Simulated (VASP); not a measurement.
# TiSi3Ni3Sn in VASP: a series of runs, part 2 of 2

VASP 6.6.1. Earlier steps stand in the parts before.

## 3. Single point, PBE

INCAR

```
  PREC = Accurate
  ENCUT = 520
  EDIFF = 1E-6
  ISMEAR = -1
  SIGMA = 0.05
  LREAL = Auto
  LASPH = True
  NELM = 60
  ALGO = Normal
  ISIF = 2
  LWAVE = False
  LCHARG = False
  GGA = PE
  ISYM = 0
  NBANDS = 82
```

KPOINTS

```
Automatic mesh
0
Gamma
  1 1 1
  0.25 0.25 0.25
```

POSCAR

```
TiSi3Ni3Sn
1.0
    6.2479670000     -0.0655450000      0.0346490000
   -0.0655450000      6.3227860000     -0.0372930000
    0.0346490000     -0.0372930000      6.4352010000
Si Ni Sn Ti
6 6 2 2
Direct
    0.4554885917      0.9205475959      0.4027418502
    0.2796718598      0.8343391241      0.7637798196
    0.7239589427      0.2716540738      0.9344564905
    0.9096417898      0.1782653345      0.6030914762
    0.2061541626      0.1944061669      0.3121287049
    0.0017937060      0.8218169200      0.0805499111
    1.0354009126      0.5503836515      0.7626818263
    0.4150617619      0.0113111080      0.0481455591
    0.3194863148      0.5940461016      0.4398048919
    0.8144901101      0.0995844344      0.2490095546
    0.0314155160      0.8481808057      0.4726515443
    0.0698508433      0.1528572936      0.9320403893
    0.7643526628      0.5356307199      0.3748939965
    0.3405356143      0.5023471016      1.0297861422
    0.7121670932      0.8465210328      0.8111265571
    0.4121425963      0.2401710068      0.6514089255
```

Potentials or basis: VASP PAW PBE potentials, release 64 (Si, Ni, Sn_d, Ti_sv).

Launch:

```
$ cat potpaw_PBE.64/Si/POTCAR potpaw_PBE.64/Ni/POTCAR potpaw_PBE.64/Sn_d/POTCAR potpaw_PBE.64/Ti_sv/POTCAR > POTCAR
$ mpirun -np 1 vasp_std > vasp.out
```

OUTCAR:

```text
PREC = Accurate
   ENCUT = 520
   EDIFF = 1E-6
   ISMEAR = -1
   LREAL = Auto
   LASPH = True
   NELM = 60
   ISIF = 2
   GGA = PE
   ISYM = 0

 ion  position               nearest neighbor table
   1  0.455  0.921  0.403-   9 2.23   8 2.38   5 2.43  16 2.58   2 2.62  10 2.68  11 2.71  13 3.14

   2  0.280  0.834  0.764-   8 2.29   7 2.33  11 2.45   9 2.58   1 2.62  12 2.64   6 2.66  15 2.72
                            14 2.76  16 2.78
   3  0.724  0.272  0.934-  12 2.30  10 2.39   4 2.49   8 2.61  16 2.68  15 2.79   7 2.82  14 2.89
                            13 3.28
   4  0.910  0.178  0.603-  12 2.36  11 2.38  10 2.41   3 2.49   5 2.62   7 2.66  15 2.76  13 2.88

   5  0.206  0.194  0.312-   8 2.43   1 2.43  10 2.54  16 2.56  12 2.61   4 2.62  11 2.64   9 2.73
                            14 2.79   6 3.04
   6  0.002  0.822  0.081-  12 2.34  10 2.38  15 2.53  11 2.54   2 2.66   7 2.66   8 2.83  14 2.97
                            13 3.00   5 3.04
   7  0.035  0.550  0.763-   2 2.33  14 2.61   4 2.66   6 2.66  11 2.67   9 2.73  12 2.76  15 2.80
                             3 2.82  13 3.03
   8  0.415  0.011  0.048-   2 2.29   1 2.38   5 2.43  12 2.48   3 2.61  15 2.62   6 2.83  10 2.86
                            16 2.95  14 3.15  14 3.24
   9  0.319  0.594  0.440-   1 2.23  11 2.44   2 2.58  14 2.70  16 2.71   5 2.73   7 2.73  13 2.84

  10  0.814  0.100  0.249-   6 2.38   3 2.39   4 2.41   5 2.54  11 2.57  12 2.60   1 2.68   8 2.86
                            13 2.89
  11  0.031  0.848  0.473-   4 2.38   9 2.44   2 2.45   6 2.54  10 2.57  13 2.63   5 2.64   7 2.67
                             1 2.71  15 2.94
  12  0.070  0.153  0.932-   3 2.30   6 2.34   4 2.36   8 2.48  10 2.60   5 2.61   2 2.64   7 2.76
                            14 2.82  16 2.83
  13  0.764  0.536  0.375-  11 2.63   9 2.84   4 2.88  10 2.89   6 3.00   7 3.03   1 3.14   3 3.28
                            14 3.48
  14  0.341  0.502  0.030-   7 2.61   9 2.70   2 2.76   5 2.79  12 2.82   3 2.89  16 2.96   6 2.97
                             8 3.15   8 3.24  13 3.48
  15  0.712  0.847  0.811-   6 2.53   8 2.62   2 2.72   4 2.76   3 2.79   7 2.80  11 2.94
  16  0.412  0.240  0.651-   5 2.56   1 2.58   3 2.68   9 2.71   2 2.78  12 2.83   8 2.95  14 2.96

IMPORTANT INFORMATION: All symmetrisations will be switched off!
NOSYMM: (Re-)initialisation of all symmetry stuff for point group C_1.

----------------------------------------------------------------------------------------

                                     Primitive cell

  volume of cell :     254.1760

  direct lattice vectors                    reciprocal lattice vectors
     6.247967000 -0.065545000  0.034649000     0.160074144  0.001654378 -0.000852299
    -0.065545000  6.322786000 -0.037293000     0.001654378  0.158180633  0.000907774
     0.034649000 -0.037293000  6.435201000    -0.000852299  0.000907774  0.155405151

  length of vectors
     6.248406864  6.323235700  6.435402336     0.160084961  0.158191888  0.155410140

  position of ions in fractional coordinates (direct lattice)
     0.455488592  0.920547596  0.402741850
     0.279671860  0.834339124  0.763779820
     0.723958943  0.271654074  0.934456490
     0.909641790  0.178265334  0.603091476
     0.206154163  0.194406167  0.312128705
     0.001793706  0.821816920  0.080549911
[... 8 lines left out ...]
     0.712167093  0.846521033  0.811126557
     0.412142596  0.240171007  0.651408926

  ion indices of the primitive-cell ions
   primitive index   ion index
                 1           1
                 2           2
                 3           3
                 4           4
                 5           5
                 6           6
[... 8 lines left out ...]
                15          15
                16          16

----------------------------------------------------------------------------------------

 KPOINTS: Automatic mesh

Automatic generation of k-mesh.
 Grid dimensions read from file:
 generate k-points for:    1    1    1

 Generating k-lattice:

  Cartesian coordinates                     Fractional coordinates (reciprocal lattice)
     0.160074144  0.001654378 -0.000852299     1.000000000  0.000000000  0.000000000
     0.001654378  0.158180633  0.000907774    -0.000000000  1.000000000  0.000000000
    -0.000852299  0.000907774  0.155405151     0.000000000  0.000000000  1.000000000

  Length of vectors
     0.160084961  0.158191888  0.155410140

  Shift w.r.t. Gamma in fractional coordinates (k-lattice)
     0.250000000  0.250000000  0.250000000

 Subroutine IBZKPT returns following result:
 ===========================================

 Found      1 irreducible k-points:

 Following reciprocal coordinates:
            Coordinates               Weight
  0.250000  0.250000  0.250000      2.000000
   k-points           NKPTS =      1   k-points in BZ     NKDIM =      1   number of bands    NBANDS=     82
   number of dos      NEDOS =    301   number of ions     NIONS =     16
   total plane-waves  NPLWV = 110592
   dimension x,y,z NGX =    48 NGY =   48 NGZ =   48
   dimension x,y,z NGXF=    96 NGYF=   96 NGZF=   96
   ions per type =               6   6   2   2
   NGX,Y,Z   is equivalent  to a cutoff of  12.77, 12.62, 12.40 a.u.
   NGXF,Y,Z  is equivalent  to a cutoff of  25.54, 25.24, 24.80 a.u.
 SYSTEM =  unknown system
   PREC   = accura    normal or accurate (medium, high low for compatibility)
   ISTART =      0    job   : 0-new  1-cont  2-samecut
   ICHARG =      2    charge: 1-file 2-atom 10-const
   ISPIN  =      1    spin polarized calculation?
   LNONCOLLINEAR =      F non collinear calculations
   LSORBIT =      F    spin-orbit coupling
   LASPH  =      T    aspherical Exc in radial PAW
   ENCUT  =  520.0 eV  38.22 Ry    6.18 a.u.  11.62 11.76 11.97*2*pi/ulx,y,z
   NELM   =     60;   NELMIN=  2; NELMDL= -5     # of ELM steps
   EDIFF  = 0.1E-05   stopping-criterion for ELM
   LREAL  =      T    real-space projection
   EDIFFG = 0.1E-04   stopping-criterion for IOM
   NSW    =      0    number of steps for IOM
   IBRION =     -1    ionic relax: 0-MD 1-quasi-New 2-CG
   NFREE  =      0    steps in history (QN), initial steepest desc. (CG)
   ISIF   =      2    stress and relaxation
   ISYM   =      0    0-nonsym 1-usesym 2-fastsym
   POTIM  = 0.5000    time-step for ionic-motion
   TEBEG  =    0.0;   TEEND  =   0.0 temperature during run
   PSTRESS=    0.0 pullay stress
   NELECT =     136.0000    total number of electrons
   NUPDOWN=      -1.0000    fix difference up-down
   EMIN   =  10.00;   EMAX   =-10.00  energy-range for DOS
   EFERMI =   0.00;   METHOD = LEGACY
   ISMEAR =    -1;   SIGMA  =   0.05  broadening in eV -4-tet -1-fermi 0-gaus
   EFERMI_NEDOS =   21; number of points for ismear=-14 and -15
   IALGO  =     38    algorithm
   IMIX   =      4    mixing-type and parameters
     AMIX     =   0.40;   BMIX     =  1.00
     AMIX_MAG =   1.60;   BMIX_MAG =  1.00
  volume/ion in A,a.u.               =      15.89       107.20
  Fermi-wavevector in a.u.,A,eV,Ry     =   1.329055  2.511550 24.033156  1.766387
  Thomas-Fermi vector in A             =   2.458246
   LORBIT       =      0    0 simple, 1 ext, 2 COOP (PROOUT), +10 PAW based schemes
   GGA     = PE    functional components
   LHFCALC =     F    Hartree Fock is set to
   AEXX    =    0.0000 exact exchange contribution
   IVDW    =     0    specifies the selected vdW correction
   LEPSILON=     F    determine dielectric tensor
   LRPA    =     F    only Hartree local field effects (RPA)
 non-spin polarized calculation
  energy-cutoff  :      520.00
  volume of cell :      254.18
 maximum number of plane-waves:      6840
 NGX is ok and might be reduce to    48
   NGX = 23   NGY = 23   NGZ = 23

 number of electron     136.0000018 magnetization

 Free energy of the ion-electron system (eV)
  ---------------------------------------------------
  ext. energy  EPLUGINS =         0.00000000
  ---------------------------------------------------
  free energy    TOTEN  =       -93.23888685 eV

  energy without entropy =      -93.19790933  energy(sigma->0) =      -93.21839809

 E-fermi :   8.4166     XC(G=0): -11.2867

 val. band max:        8.2689478539   @ k =   0.2500   0.2500   0.2500
 cond. band min:       8.5670436176   @ k =   0.2500   0.2500   0.2500
 fundamental gap:      0.2980957637
 Fermi energy:         8.4165587625

 k-point     1 :       0.2500    0.2500    0.2500
  band No.  band energies     occupation
      1     -49.0675      2.00000
      2     -48.9291      2.00000
      3     -25.4060      2.00000
      4     -25.3426      2.00000
      5     -25.2780      2.00000
      6     -25.2144      2.00000
[... 72 lines left out ...]
     79      10.4666      0.00000
     80      10.7544      0.00000
 [bands above 80 left out]

------------------------ aborting loop because EDIFF is reached ----------------------------------------

  FORCE on cell =-STRESS in cart. coord.  units (eV):
  Direction    XX          YY          ZZ          XY          YZ          ZX
  --------------------------------------------------------------------------------------
  -------------------------------------------------------------------------------------
  Total      -13.2027577    -11.9816942    -14.1262191     -8.7646981     -7.8140814     -3.1029378
  in kB      -83.2224831    -75.5256111    -89.0434451    -55.2475442    -49.2554106    -19.5591096
  external PRESSURE =     -82.5971798 kB  Pullay stress =       0.0000000 kB

 VOLUME and BASIS-vectors are now :
 -----------------------------------------------------------------------------
  energy-cutoff  :      520.00
  volume of cell :      254.18
      direct lattice vectors                 reciprocal lattice vectors
     6.247967000 -0.065545000  0.034649000     0.160074144  0.001654378 -0.000852299
    -0.065545000  6.322786000 -0.037293000     0.001654378  0.158180633  0.000907774
     0.034649000 -0.037293000  6.435201000    -0.000852299  0.000907774  0.155405151

 POSITION                                       TOTAL-FORCE (eV/Angst)
 -----------------------------------------------------------------------------------
      2.79950      5.77555      2.57318         0.765608      0.414097     -0.055317
      1.71916      5.22853      4.89365        -0.486133      0.314253     -0.735900
      4.53784      1.63531      6.02837        -0.262764     -0.299455      0.210984
      5.69262      1.04502      3.90588         0.286141     -0.103269      0.059184
      1.28612      1.20404      2.00850        -0.661827      0.080159      0.000286
     -0.03987      5.19305      0.48777        -0.078996     -0.440940      0.558526
[... 8 lines left out ...]
      4.42222      5.27544      5.21287        -0.000133      0.119735     -0.265266
      2.58188      1.46724      4.19727         0.047773      0.039957      0.411477
 -----------------------------------------------------------------------------------
    total drift:                                0.003060      0.010786     -0.015529

  FREE ENERGIE OF THE ION-ELECTRON SYSTEM (eV)
  ---------------------------------------------------
  free  energy   TOTEN  =       -93.2388868481 eV

  energy  without entropy=      -93.1979093274  energy(sigma->0) =      -93.21839809
```

Wall time 2 min (1 thread of AMD EPYC 7R13, shared host); peak memory 0.3 GiB.

What came out:

```
Free energy   : -93.2389 eV
Pressure      : -8.3 GPa
Largest force : 1.158 eV/Å
```

Forces in eV/Å, atoms in the order of the input:
```
Si   0.766  0.414 -0.055
Si  -0.486  0.314 -0.736
Si  -0.263 -0.299  0.211
Si   0.286 -0.103  0.059
Si  -0.662  0.080  0.000
Si  -0.079 -0.441  0.559
Ni  -0.596 -0.503 -0.408
Ni   0.427  0.311 -0.011
Ni   0.377 -1.095  0.004
Ni  -0.131  0.192  0.096
Ni  -0.131  0.400 -0.024
Ni   0.441  0.344 -0.365
Sn  -0.319  0.114  0.118
Sn   0.321  0.112  0.406
Ti   0.000  0.120 -0.265
Ti   0.048  0.040  0.411
```

Caveat: the k points lie up to 1.01 Å⁻¹ apart; the atoms stand as in a frame of molecular dynamics; spin-orbit coupling is left out, which moves the levels of the heavy elements.

## 4. Single point, PBE

INCAR

```
ALGO = Normal
EDIFF = 1E-6
ENCUT = 400
GGA = PE
GGA_COMPAT = F
ISIF = 2
ISMEAR = -1
ISYM = -1
LASPH = T
LCHARG = F
LREAL = Auto
LWAVE = F
NBANDS = 82
NELM = 120
PREC = Accurate
SIGMA = 0.1982
```

KPOINTS

```
explicit points
1
Reciprocal
  0.25000000   0.25000000   0.25000000 1
```

POSCAR

```
TiSi3Ni3Sn
1.0
    6.2479670000     -0.0655450000      0.0346490000
   -0.0655450000      6.3227860000     -0.0372930000
    0.0346490000     -0.0372930000      6.4352010000
Si Ni Sn Ti
6 6 2 2
Direct
    0.7210757333      0.8805688133      0.3849316439
    0.4659835229      0.9053026089      0.6692079373
   -0.0410187148      0.2001088876      0.9090511576
    1.0024188494      0.8217661759      0.7225251108
    0.3999920881      0.1694066212      0.3146523870
    0.1806112231      0.8565363112      0.0567032499
    1.0297840384      0.5704652815      0.9108331464
    0.7133897228      0.3720231821      0.1894950321
    0.4731063048      0.5272162061      0.3966292294
    1.0257826086      0.1355995388      0.2148109394
    0.2196628234      0.9003543009      0.4047346487
    0.2039890985      0.2827600980      0.5861454761
   -0.0006771720      0.5121876648      0.4262832626
    0.4268368724      0.4572457294      0.9362312994
    0.7478608836      0.8574762647      0.0227758590
    0.6838579609      0.2635100040      0.6297668222
```

Launch:

```
$ cat potpaw_PBE.64/Si/POTCAR potpaw_PBE.64/Ni/POTCAR potpaw_PBE.64/Sn_d/POTCAR potpaw_PBE.64/Ti_sv/POTCAR > POTCAR
$ mpirun -np 1 vasp_std > vasp.out
```

It took 35 s on 1 thread of Intel Xeon 6975P-C (Granite Rapids), shared host; peak memory 0.25 GiB.

Results (log left out):

- Free energy: -88.7259 eV
- Pressure: 1.5 GPa
- Largest force: 3.921 eV/Å

Forces on the atoms (eV/Å):
```
Si   0.221  0.680  1.541
Si  -0.302 -0.059  0.945
Si  -0.278  0.786 -2.023
Si   0.383  2.729 -2.725
Si   1.788  1.740 -0.756
Si   1.065 -0.334  0.317
Ni  -0.436 -2.684  1.455
Ni   0.770 -1.029 -1.198
Ni  -0.781  1.901  0.861
Ni  -0.026  0.009  1.821
Ni  -0.780 -2.476  1.661
Ni   1.365 -2.411  2.775
Sn  -0.513  2.253 -2.188
Sn  -0.480  0.077 -0.410
Ti  -1.987  0.140 -1.763
Ti  -0.009 -1.323 -0.314
```

Stress tensor (GPa, compression positive):
```
 0.36 -5.91  1.50
-5.91  0.09 -6.43
 1.50 -6.43  3.98
```

Levels at points of the mesh, in eV from the Fermi level:
```tsv
k point	band 64	band 65	band 66	band 67	band 68	band 69	band 70	band 71	band 72	band 73
(0.25, 0.25, 0.25)	-0.71	-0.64	-0.44	-0.37	-0.08	0.09	0.23	0.56	0.72	0.88
```

Caveat: the atoms stand as in a frame of molecular dynamics; spin-orbit coupling is left out, which moves the levels of the heavy elements. Spin polarisation is off, so any magnetic state and its effect on volume and gap are missing.

## 5. Overview

| cell | cutoff (eV) | smearing | mended | pressure (GPa) | largest force (eV/Å) |
| --- | --- | --- | --- | --- | --- |
| as given, atomic positions A | 520 | fermi-dirac 0.05 eV | - | -8.5 | 1.12 |
| as given, atomic positions B | 520 | fermi-dirac 0.05 eV | - | -8.3 | 1.16 |
| as given, atomic positions C | 400 | fermi-dirac 0.1982 eV | yes | 1.5 | 3.92 |

Alike in all rows: task single point; level PBE; potentials or basis VASP PAW PBE potentials, release 64 (Si, Ni, Sn_d, Ti_sv); no spin polarisation; k mesh 1 × 1 × 1, shifted.

Caveats: some runs use coarse meshes; the atoms stand as in a frame of molecular dynamics; spin-orbit coupling is left out, which moves the levels of the heavy elements.

Total energies depend on the potentials used, so only differences within one code and one set of settings carry meaning.
